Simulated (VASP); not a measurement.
VASP runs on SbW (space group Cmcm) share one base input (PBE GGA, plane waves, VASP's PBE PAW potentials (set 64)) and change the settings named in each case.

KPOINTS:
```
Automatic mesh
0
Gamma
3 3 3
0 0 0
```

INCAR:
```
SYSTEM = SbW
PREC = Accurate; ENCUT = 300; LREAL = F
LASPH = T
EDIFF = 1E-6; NELM = 100; ALGO = Normal
LMAXMIX = 6
ISMEAR = -1; SIGMA = 0.1
GGA = PE
ISIF = 2
LWAVE = F; LCHARG = F
```

POSCAR:
```
SbW
1
    2.5435400000    -6.7213950000     0.0000000000
    2.5435400000     6.7213950000     0.0000000000
    0.0000000000     0.0000000000     5.0126070000
Sb W
2 2
Direct
  0.5640000000   0.4360000000   0.2500000000
  0.4360000000   0.5640000000   0.7500000000
  0.8547500000   0.1452500000   0.2500000000
  0.1452500000   0.8547500000   0.7500000000
```

POTCAR, in this order: Sb W_sv (PBE.64 set). Program: vasp_std.

| change | E(σ→0) (eV/atom) | pressure (GPa) | largest force (eV/Å) | −TS (eV) |
|---|---|---|---|---|
| base run | -4.4388 | -13.40 | 0.871 | -0.5802 |
| GGA removed, POTCAR Sb W_sv (LDA.64 set) | -4.8888 | [?] | [?] | [?] |
| GGA_COMPAT = .FALSE., LNONCOLLINEAR = .TRUE., LSORBIT = .TRUE., MAGMOM = 0.0 0.0 0.0 0.0 0.0 0.0 0.0 0.0 0.0 0.0 0.0 0.0, program vasp_ncl | -5.1103 | [?] | [?] | [?] |
| KPOINTS 4×4×4 Γ-centred mesh | -4.4358 | -13.40 | 0.859 | -0.5689 |

**Question.** Fill in the missing entries.

**Answer.** 
- GGA_COMPAT = .FALSE., LNONCOLLINEAR = .TRUE., LSORBIT = .TRUE., MAGMOM = 0.0 0.0 0.0 0.0 0.0 0.0 0.0 0.0 0.0 0.0 0.0 0.0, program vasp_ncl, pressure (GPa): -11.91
- GGA_COMPAT = .FALSE., LNONCOLLINEAR = .TRUE., LSORBIT = .TRUE., MAGMOM = 0.0 0.0 0.0 0.0 0.0 0.0 0.0 0.0 0.0 0.0 0.0 0.0, program vasp_ncl, largest force (eV/Å): 0.820
- GGA_COMPAT = .FALSE., LNONCOLLINEAR = .TRUE., LSORBIT = .TRUE., MAGMOM = 0.0 0.0 0.0 0.0 0.0 0.0 0.0 0.0 0.0 0.0 0.0 0.0, program vasp_ncl, −TS (eV): -0.4252
- GGA removed, POTCAR Sb W_sv (LDA.64 set), pressure (GPa): -15.23
- GGA removed, POTCAR Sb W_sv (LDA.64 set), largest force (eV/Å): 0.712
- GGA removed, POTCAR Sb W_sv (LDA.64 set), −TS (eV): -0.5865

Energies of different potentials or functionals have different zeros.  Unless said otherwise, spin-orbit coupling is left out, though it shifts the bands of the heavy elements here. At 300 eV the pressure can carry a Pulay error.

Left out are runs that ran out of time, are held back, or changed the cell or the kind of run, fixed moments of cells without a moment, rows past the twelfth, gaps on odd meshes, pressures of charged cells and columns that move by less than the noise.

The structure was generated: SbW was put into an ordered model structure, which need not be its known phase. The cell was not relaxed at this level and is far too large for this compound (42.8 Å³/atom), hence the strong tension (negative pressure) and the narrow, partly filled W d bands with their large −TS. Forces remain on its atoms. All runs are non-magnetic: spin polarisation was not tried, though W atoms this far apart may carry moments, so these need not be ground states. VASP warned that the highest band is occupied, so more bands are needed.
